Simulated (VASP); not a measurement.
# TaTeS: structure and properties in VASP

Wanted: the relaxed cell of TaTeS and its properties. The steps: relaxing cell and atoms (BLYP), second relaxation, density, ELF and potential (BLYP), bands along the symmetry lines (BLYP), density of states (BLYP), elastic tensor by finite strains (BLYP), volume scan with BLYP and fit for BLYP. The cell is invented: it takes the structure of a Materials Project entry for TaSeS (space group 156 there), with some of its atoms replaced by other elements, volume scaled by an estimate. It may not be a known or stable phase.

Calculated with VASP 6.6.1; BLYP; plane waves and PAW (Ta_pv, Te, S); invented cell.

### Step 1. Starting point

Before any relaxation, the start is as follows. Symmetry: P3m1, No. 156, trigonal system. The conventional cell has a = 3.573 Å, b = 3.573 Å, c = 6.660 Å, α = 90.00°, β = 90.00°, γ = 120.00°. Nearest to Ta lie 3 S at 2.59 Å and 3 Te at 2.72 Å. Nearest to Te lie 3 Ta at 2.72 Å. S has 3 Ta at 2.59 Å nearest. It derives from TaSeS. it takes the structure of a Materials Project entry for TaSeS (space group 156 there), with some of its atoms replaced by other elements, volume scaled by an estimate. Farther neighbours and most contacts between anions are not listed.

### Step 2. Relaxing cell and atoms (BLYP)

Properties are meant for the cell that this level of theory prefers, so cell and atoms are relaxed first (ISIF = 3) until forces and stress are small; EDIFFG sets the threshold. BLYP comes from molecular chemistry and underbinds dense solids.

Contents of INCAR:

```
SYSTEM = TaTeS
PREC = Accurate
ENCUT = 400
EDIFF = 1E-06
NELM = 100
ISMEAR = -1
SIGMA = 0.05
LREAL = .FALSE.
ALGO = Normal
GGA = B5
ALDAX = 1
AGGAX = 1
AGGAC = 1
ALDAC = 0
NBANDS = 17
LORBIT = 11
LWAVE = .FALSE.
LCHARG = .FALSE.
IBRION = 2
NSW = 60
ISIF = 3
EDIFFG = -0.01
```

Contents of POSCAR:

```
TaTeS
1.0
    3.5729720000      0.0000000000      0.0000000000
   -1.7864860000      3.0942840000      0.0000000000
    0.0000000000      0.0000000000      6.6602550000
Ta Te S
1 1 1
Direct
    0.0000000000      0.0000000000      0.0105970000
    0.6666666700      0.3333333300      0.7439080000
    0.3333333300      0.6666666700      0.2454950000
```

Contents of KPOINTS:

```
Automatic mesh
0
Gamma
9 9 4
0 0 0
```

PAW data sets: Ta_pv, Te and S (PBE family, release 64).

Launch:

```console
$ mpirun -np 1 vasp_std
```

Output:

```text
[banner, memory and clock lines left out]
running    1 mpi-ranks, on    1 nodes
[...]
|                                                                             |
|               ----> ADVICE to this user running VASP <----                  |
|                                                                             |
|     You enforced a specific xc type in the INCAR file but a different       |
|     [... a line on the potential file left out ...]
|     I HOPE YOU KNOW WHAT YOU ARE DOING!                                     |
|                                                                             |

 LDA part: xc-table for (Slater(with rela. corr.)+VWN5), standard interpolation
 POSCAR, INCAR and KPOINTS ok, starting setup
[...]
entering main loop
       N       E                     dE             d eps       ncg     rms          rms(c)
DAV:   1     0.122206839750E+03    0.12221E+03   -0.98009E+03  1486   0.961E+02
DAV:   2    -0.141119460758E+02   -0.13632E+03   -0.13412E+03  1939   0.247E+02
DAV:   3    -0.195670725083E+02   -0.54551E+01   -0.53970E+01  1902   0.484E+01
DAV:   4    -0.196421823608E+02   -0.75110E-01   -0.75019E-01  2146   0.597E+00
[...]
DAV:  12    -0.181784633663E+02   -0.24944E-04   -0.56624E-05  1706   0.524E-02    0.174E-02
DAV:  13    -0.181784631843E+02    0.18197E-06   -0.10749E-05  1733   0.225E-02    0.111E-02
DAV:  14    -0.181784633957E+02   -0.21133E-06   -0.12246E-06   859   0.726E-03
   1 F= -.18178463E+02 E0= -.18169125E+02  d E =-.181785E+02
[... from here on, the cycles between the ionic steps are left out ...]
   2 F= -.18288977E+02 E0= -.18277283E+02  d E =-.110514E+00
   6 F= -.18458629E+02 E0= -.18447874E+02  d E =-.663879E-02
  11 F= -.18491754E+02 E0= -.18480393E+02  d E =-.261142E-01
  16 F= -.18504422E+02 E0= -.18493314E+02  d E =-.189494E-02
  21 F= -.18506234E+02 E0= -.18494661E+02  d E =-.204308E-03
  26 F= -.18506654E+02 E0= -.18495204E+02  d E =-.951892E-04
  31 F= -.18506997E+02 E0= -.18495644E+02  d E =-.158651E-03
  36 F= -.18507244E+02 E0= -.18495655E+02  d E =-.236145E-03
  41 F= -.18507300E+02 E0= -.18495711E+02  d E =-.522731E-04
  46 F= -.18507429E+02 E0= -.18495926E+02  d E =-.111633E-03
  51 F= -.18507656E+02 E0= -.18496253E+02  d E =-.102376E-03
  56 F= -.18507834E+02 E0= -.18496280E+02  d E =-.141842E-03
  59 F= -.18507853E+02 E0= -.18496226E+02  d E =-.197295E-04
  60 F= -.18507855E+02 E0= -.18496234E+02  d E =-.210049E-04
[...]
opt :   0.6283  next Energy=   -18.507856 (dE=-0.221E-04)
```

Run time: 11 min. Hardware: 1 MPI rank of Intel Xeon 6975P-C (Granite Rapids), shared host; peak memory 0.21 GiB.

Lines that name or quote the potential files are left out of all logs, and their timing lines are given in words.

From OUTCAR (step 2):

```text
 k-point     1 :       0.0000    0.0000    0.0000
  band No.  band energies     occupation
    ...
      7       0.4531      2.00000
      8       0.4531      2.00000
      9       1.9093      2.00000
     10       4.1425      1.21925
     11       4.1425      1.21924
     12       4.3714      0.03155
     13       4.3714      0.03155
     14       4.6372      0.00016
     15       7.5558      0.00000
     16       7.8337      0.00000
    ...

  Total       -0.0420804     -0.0420803      0.0144514     -0.0000000      0.0000000      0.0000000
  in kB       -0.7452754     -0.7452751      0.2559460     -0.0000000      0.0000000      0.0000000
  external PRESSURE =      -0.4115348 kB  Pullay stress =       0.0000000 kB

 POSITION                                       TOTAL-FORCE (eV/Angst)
 -----------------------------------------------------------------------------------
     -0.00000      0.00000      0.18522        -0.000000      0.000000      0.019256
      1.82829      1.05557      6.06848         0.000000     -0.000000     -0.009329
     -0.00000      2.11113      1.55881         0.000000     -0.000000     -0.009927
 -----------------------------------------------------------------------------------
    total drift:                                0.000004     -0.000000     -0.000149

  FREE ENERGIE OF THE ION-ELECTRON SYSTEM (eV)
  ---------------------------------------------------
  free  energy   TOTEN  =       -18.5078546341 eV

  energy  without entropy=      -18.4846138565  energy(sigma->0) =      -18.49623425

[... 19 further parts left out ...]
[key lines of the parts left out:]
E-fermi :   4.1648
```

CONTCAR:

```
TaTeS
   1.00000000000000
     3.6565898174879785   -0.0000000000000001    0.0000000000000003
    -1.8282949087439893    3.1666991194011960   -0.0000000000000003
    -0.0000000000000001    0.0000000000000000    7.8125031665241034
  Ta              Te              S
     1     1     1
Direct
     0.0000000000000000    0.0000000000000000    0.0237078948873633
     0.6666666699999979    0.3333333300000021    0.7767648062376835
     0.3333333300000021    0.6666666699999979    0.1995272988749464
```

The relaxation used up its NSW steps before forces and stress met EDIFFG.

### Step 3. Second relaxation

A relaxation keeps the plane waves of the cell it began with, so it is repeated from the new cell, on a basis made for it. The mesh changes with the cell too.

INCAR is that of step 2.

Contents of POSCAR:

```
TaTeS
1.0
    3.6565898175      0.0000000000      0.0000000000
   -1.8282949087      3.1666991194      0.0000000000
    0.0000000000      0.0000000000      7.8125031665
Ta Te S
1 1 1
Direct
    0.0000000000      0.0000000000      0.0237078949
    0.6666666700      0.3333333300      0.7767648062
    0.3333333300      0.6666666700      0.1995272989
```

Contents of KPOINTS:

```
Automatic mesh
0
Gamma
8 8 4
0 0 0
```

Launch:

```console
$ mpirun -np 1 vasp_std
```

Output:

```text
[banner, memory and clock lines left out]
running    1 mpi-ranks, on    1 nodes
 distrk:  each k-point on    1 cores,    1 groups
 distr:  one band on    1 cores,    1 groups

 POSCAR found type information on POSCAR TaTeS
 POSCAR found :  3 types and       3 ions
 [... a notice as in an earlier step ...]

 LDA part: xc-table for (Slater(with rela. corr.)+VWN5), standard interpolation
 POSCAR, INCAR and KPOINTS ok, starting setup
 FFT: planning ... GRIDC
 FFT: planning ... GRID_SOFT
 FFT: planning ... GRID
 WAVECAR not read
 entering main loop
       N       E                     dE             d eps       ncg     rms          rms(c)
DAV:   1     0.112005602887E+03    0.11201E+03   -0.93866E+03  1278   0.941E+02
DAV:   2    -0.135112088992E+02   -0.12552E+03   -0.12336E+03  1490   0.230E+02
DAV:   3    -0.199733863484E+02   -0.64622E+01   -0.63491E+01  1624   0.496E+01
DAV:   4    -0.200882321898E+02   -0.11485E+00   -0.11472E+00  1864   0.681E+00
DAV:   5    -0.200888684154E+02   -0.63623E-03   -0.63604E-03  1619   0.497E-01    0.140E+01
DAV:   6    -0.186888340821E+02    0.14000E+01   -0.87478E+00  1406   0.159E+01    0.809E+00
DAV:   7    -0.185391053390E+02    0.14973E+00   -0.16759E+00  1404   0.581E+00    0.416E+00
DAV:   8    -0.185091847553E+02    0.29921E-01   -0.20782E-01  1460   0.279E+00    0.904E-01
DAV:   9    -0.185087530558E+02    0.43170E-03   -0.87061E-03  1530   0.659E-01    0.365E-01
DAV:  10    -0.185086644785E+02    0.88577E-04   -0.14625E-03  1436   0.257E-01    0.143E-01
DAV:  11    -0.185086940978E+02   -0.29619E-04   -0.27214E-04  1590   0.974E-02    0.542E-02
DAV:  12    -0.185087100897E+02   -0.15992E-04   -0.61569E-05  1489   0.507E-02    0.237E-02
DAV:  13    -0.185087103938E+02   -0.30406E-06   -0.63864E-06  1363   0.190E-02
   1 F= -.18508710E+02 E0= -.18493966E+02  d E =-.185087E+02
 curvature:   0.00 expect dE= 0.000E+00 dE for cont linesearch  0.000E+00
 trial: gam= 0.00000 g(F)=  0.999E-03 g(S)=  0.215E-03 ort = 0.000E+00 (trialstep = 0.100E+01)
 search vector abs. value=  0.121E-02
 bond charge predicted
       N       E                     dE             d eps       ncg     rms          rms(c)
DAV:   1    -0.185086693467E+02    0.40743E-04   -0.13920E-01  1194   0.312E+00    0.166E-01
DAV:   2    -0.185093715093E+02   -0.70216E-03   -0.15154E-02  1228   0.914E-01    0.933E-02
DAV:   3    -0.185092951793E+02    0.76330E-04   -0.56238E-04  1535   0.172E-01    0.391E-02
DAV:   4    -0.185092535694E+02    0.41610E-04   -0.11728E-04  1501   0.615E-02    0.188E-02
DAV:   5    -0.185092500913E+02    0.34781E-05   -0.19844E-05  1559   0.247E-02    0.117E-02
DAV:   6    -0.185092494025E+02    0.68888E-06   -0.14900E-06   775   0.774E-03
   2 F= -.18509249E+02 E0= -.18494829E+02  d E =-.539009E-03
[... from here on, the cycles between the ionic steps are left out ...]
   3 F= -.18509255E+02 E0= -.18494810E+02  d E =-.544278E-03
   4 F= -.18509254E+02 E0= -.18494803E+02  d E =-.543933E-03
   5 F= -.18509279E+02 E0= -.18494842E+02  d E =-.244542E-04
   6 F= -.18509280E+02 E0= -.18494848E+02  d E =-.260572E-04
   7 F= -.18509295E+02 E0= -.18494865E+02  d E =-.144035E-04
   8 F= -.18509336E+02 E0= -.18494913E+02  d E =-.555992E-04
   9 F= -.18509411E+02 E0= -.18495003E+02  d E =-.130920E-03
  10 F= -.18509535E+02 E0= -.18495160E+02  d E =-.254820E-03
  11 F= -.18509663E+02 E0= -.18495349E+02  d E =-.382414E-03
  12 F= -.18509699E+02 E0= -.18495379E+02  d E =-.361718E-04
  13 F= -.18509796E+02 E0= -.18495458E+02  d E =-.133634E-03
  14 F= -.18509939E+02 E0= -.18495567E+02  d E =-.276187E-03
  15 F= -.18510036E+02 E0= -.18495595E+02  d E =-.373626E-03
  16 F= -.18510079E+02 E0= -.18495628E+02  d E =-.426164E-04
  17 F= -.18510229E+02 E0= -.18495748E+02  d E =-.192760E-03
  18 F= -.18510455E+02 E0= -.18495917E+02  d E =-.418745E-03
  19 F= -.18510875E+02 E0= -.18496220E+02  d E =-.838173E-03
  20 F= -.18511527E+02 E0= -.18496641E+02  d E =-.149097E-02
  21 F= -.18512048E+02 E0= -.18496689E+02  d E =-.201164E-02
  22 F= -.18512720E+02 E0= -.18497421E+02  d E =-.672073E-03
  23 F= -.18512916E+02 E0= -.18497683E+02  d E =-.867686E-03
  24 F= -.18513217E+02 E0= -.18498110E+02  d E =-.301631E-03
  25 F= -.18513383E+02 E0= -.18498451E+02  d E =-.467384E-03
  26 F= -.18513378E+02 E0= -.18498480E+02  d E =-.462073E-03
  27 F= -.18513382E+02 E0= -.18498468E+02  d E =-.466437E-03
  28 F= -.18513383E+02 E0= -.18498459E+02  d E =-.467317E-03
  29 F= -.18513476E+02 E0= -.18498541E+02  d E =-.927641E-04
  30 F= -.18513448E+02 E0= -.18498497E+02  d E =-.646887E-04
  31 F= -.18513511E+02 E0= -.18498572E+02  d E =-.127841E-03
  32 F= -.18513509E+02 E0= -.18498571E+02  d E =-.125741E-03
 curvature:  -0.84 expect dE=-0.491E-04 dE for cont linesearch -0.451E-07
 trial: gam= 0.16412 g(F)=  0.107E-04 g(S)=  0.478E-04 ort = 0.530E-05 (trialstep = 0.630E+00)
 search vector abs. value=  0.743E-04
 bond charge predicted
       N       E                     dE             d eps       ncg     rms          rms(c)
DAV:   1    -0.185135755293E+02   -0.66668E-04   -0.32204E-03  1224   0.493E-01    0.697E-02
DAV:   2    -0.185135375827E+02    0.37947E-04   -0.23040E-04  1223   0.114E-01    0.228E-02
DAV:   3    -0.185135247201E+02    0.12863E-04   -0.42583E-05  1433   0.363E-02    0.110E-02
DAV:   4    -0.185135235903E+02    0.11298E-05   -0.64596E-06  1489   0.158E-02    0.616E-03
DAV:   5    -0.185135234847E+02    0.10562E-06   -0.70360E-07   615   0.581E-03
  33 F= -.18513523E+02 E0= -.18498590E+02  d E =-.146741E-04
 trial-energy change:   -0.000015  1 .order   -0.000017   -0.000037    0.000002
 step:   0.5905(harm=  0.5905)  dis= 0.00051  next Energy=   -18.513526 (dE=-0.175E-04)
 reached required accuracy - stopping structural energy minimisation
```

Elapsed: 6.7 min, on 1 MPI rank; peak memory 0.2 GiB.

OUTCAR, selected parts (step 3):

```text
  LATTYP: Found a hexagonal cell.
 ALAT       =     3.6565898175
 C/A-ratio  =     2.1365544281

The static configuration has the point symmetry C_3v.

 Found     35 irreducible k-points:

   k-points           NKPTS =     35   k-points in BZ     NKDIM =     35   number of bands    NBANDS=     17

   dimension x,y,z NGX =    24 NGY =   24 NGZ =   54
   dimension x,y,z NGXF=    48 NGYF=   48 NGZF=  108

   ENCUT  =  400.0 eV  29.40 Ry    5.42 a.u.   5.96  5.96 12.74*2*pi/ulx,y,z

   NELECT =      23.0000    total number of electrons

 E-fermi :   3.2789

 k-point     1 :       0.0000    0.0000    0.0000
  band No.  band energies     occupation
    ...
      7      -0.4755      2.00000
      8      -0.4755      2.00000
      9       0.8080      2.00000
     10       3.2448      1.32835
     11       3.2448      1.32834
     12       3.4849      0.03198
     13       3.4849      0.03198
     14       3.8107      0.00005
     15       6.5332      0.00000
     16       6.9523      0.00000
    ...

 k-point     2 :       0.1250    0.0000    0.0000
  band No.  band energies     occupation
    ...
      7      -0.8682      2.00000
      8      -0.4197      2.00000
      9       1.0993      2.00000
     10       1.9117      2.00000
     11       2.5690      2.00000
     12       3.3689      0.28405
     13       4.1661      0.00000
     14       4.3011      0.00000
     15       6.2639      0.00000
     16       6.8072      0.00000
    ...

  Total       -0.0029057     -0.0029057      0.0130292     -0.0000000     -0.0000000      0.0000000
  in kB       -0.0460210     -0.0460210      0.2063601     -0.0000000     -0.0000000      0.0000000
  external PRESSURE =       0.0381061 kB  Pullay stress =       0.0000000 kB

  energy-cutoff  :      400.00
  volume of cell :      101.16
      direct lattice vectors                 reciprocal lattice vectors
     3.655389673 -0.000000000  0.000000000     0.273568645  0.157944958 -0.000000000
    -1.827694837  3.165659765 -0.000000000     0.000000000  0.315889917  0.000000000
     0.000000000 -0.000000000  8.741895716    -0.000000000  0.000000000  0.114391664

 POSITION                                       TOTAL-FORCE (eV/Angst)
 -----------------------------------------------------------------------------------
      0.00000     -0.00000      0.19113         0.000000     -0.000000      0.001216
      1.82769      1.05522      6.99532        -0.000000      0.000000     -0.006427
     -0.00000      2.11044      1.55545         0.000000     -0.000000      0.005211
 -----------------------------------------------------------------------------------
    total drift:                                0.000004     -0.000000     -0.000374

  FREE ENERGIE OF THE ION-ELECTRON SYSTEM (eV)
  ---------------------------------------------------
  free  energy   TOTEN  =       -18.5135234847 eV

  energy  without entropy=      -18.4836572852  energy(sigma->0) =      -18.49859038

 reached required accuracy - stopping structural energy minimisation

 total charge
# of ion       s       p       d       tot
------------------------------------------
    1        0.280   6.139   2.260   8.680
    2        1.400   2.001   0.046   3.447
    3        1.353   2.383   0.000   3.736
--------------------------------------------------
tot          3.033  10.523   2.305  15.862

[... 1 part as in an earlier step ...]

[... 7 further parts left out ...]
```

This run has no spin polarisation. Its electron count is odd, so without a moment it is a metal by construction. The k-mesh is coarse for a metal. The bonds form layers, held to each other by dispersion, which BLYP lacks, so the spacing between them is unreliable. The PAW data sets were made with PBE, which is usual practice but a small mismatch for other functionals. After so large a change of volume the plane waves of the start cell no longer fit, so the final stress carries a basis-set error. The run keeps the 6 symmetry operations of its start, so it cannot find a distortion of lower symmetry.

Step by step (22 of 33):

```csv
step,energy less that of the first step (eV),largest force (eV/Å),pressure (GPa),volume (Å³)
1,0.0000,0.1173,0.00,90.46
3,-0.0005,0.0199,-0.02,90.46
4,-0.0005,0.0186,-0.01,90.46
6,-0.0006,0.0033,0.06,90.42
7,-0.0006,0.0037,0.07,90.43
9,-0.0007,0.0061,0.09,90.56
10,-0.0008,0.0095,0.10,90.73
12,-0.0010,0.0206,0.12,91.13
13,-0.0011,0.0292,0.09,91.29
15,-0.0013,0.0810,-0.18,92.25
16,-0.0014,0.0807,-0.18,92.32
18,-0.0017,0.0843,-0.21,92.94
19,-0.0022,0.0875,-0.25,93.76
21,-0.0033,0.0793,-0.33,98.73
22,-0.0040,0.0596,-0.13,99.38
24,-0.0045,0.0395,0.06,100.46
25,-0.0047,0.0460,0.02,101.05
27,-0.0047,0.0511,0.01,101.10
28,-0.0047,0.0482,0.01,101.07
30,-0.0047,0.0382,-0.10,101.40
31,-0.0048,0.0110,-0.07,101.28
33,-0.0048,0.0064,0.00,101.16
```

```csv
"conventional cell, symmetrised",before,after,change
a (Å),3.657,3.655,-0.0 %
b (Å),3.657,3.655,-0.0 %
c (Å),7.813,8.742,+11.9 %
volume (Å³/atom),30.15,33.72,+11.8 %
```

The atoms that moved most (Å, as changes of fractional coordinates times the final cell):

```csv
atom,dx,dy,dz,length
Te2,0.000,0.000,0.205,0.205
S3,0.000,0.000,-0.189,0.189
Ta1,0.000,0.000,-0.016,0.016
```

Final coordinates:

```xyz
3
Lattice="3.6554 0.0000 0.0000 -1.8277 3.1657 0.0000 0.0000 0.0000 8.7419" Properties=species:S:1:pos:R:3 pbc="T T T"
Ta    0.0000    0.0000    0.1911
Te    1.8277    1.0552    6.9953
S     0.0000    2.1104    1.5554
```

Numbers from this step:

```
electrons                       : 23
bands                           : 17
irreducible k-points            : 35
symmetry operations             : 6
free energy (TOTEN)             : -18.51 eV
energy at zero smearing         : -18.50 eV
Fermi energy                    : 3.279 eV
pressure                        : 0.003811 GPa
metallic                        : yes
SCF cycles over all ionic steps : 207
```

It ends with a largest force of 0.006 eV/Å and a pressure of 0.00 GPa.

(Part 1 of 4 ends here.)

[Lines on the potential files, build, host, timing and source positions are cut from VASP's logs without a mark.]

[Logs are printed without paths, hosts, clocks, repeated set-up lines and the standing remarks that a program may print on its own settings, such as how far it seeks lower states.]

[Hosts, paths, dates, database ids (printed as entryN), source tags and the programs' standing remarks are cut or masked in the printed files.]

[A measured line is paired with the nearest computed mode of its activity, which favours agreement.]

[In band tables of VASP the shares of atoms and orbitals are scaled to a sum of 1 inside the atoms' spheres.]
